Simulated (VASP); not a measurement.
A cell of Cu3Au (L1_2) near equilibrium:

```
CELL_PARAMETERS angstrom
      3.77750     0.00000     0.00000
      0.00000     3.77750     0.00000
      0.00000     0.00000     3.77750
ATOMIC_POSITIONS crystal
  Cu 0.00000 0.50000 0.50000
  Cu 0.50000 0.00000 0.50000
  Cu 0.50000 0.50000 0.00000
  Au 0.00000 0.00000 0.00000
```

Method: PBE GGA, VASP's PBE PAW potentials (set 64) (plane waves; VASP 6.6.1).

```json
[
 {"run": "as it is", "ΔE (meV/atom)": "0.0", "σxx": "0.78", "σyy": "0.78", "σzz": "0.78", "largest shear component, with its sign (GPa)": "0.00"},
 {"run": "after one change", "ΔE (meV/atom)": "63.6", "σxx": "17.31", "σyy": "17.31", "σzz": "17.31", "largest shear component, with its sign (GPa)": "0.00"}
]
```
Stress is in GPa, positive when the cell is compressed.

Name the change that produced these shifts.
A. isotropic strain of -3.0 %
B. isotropic strain of -4.0 %
C. isotropic strain of +1.5 %

A, isotropic strain of -3.0 %

The compound is Cu3Au in the L1_2 structure.
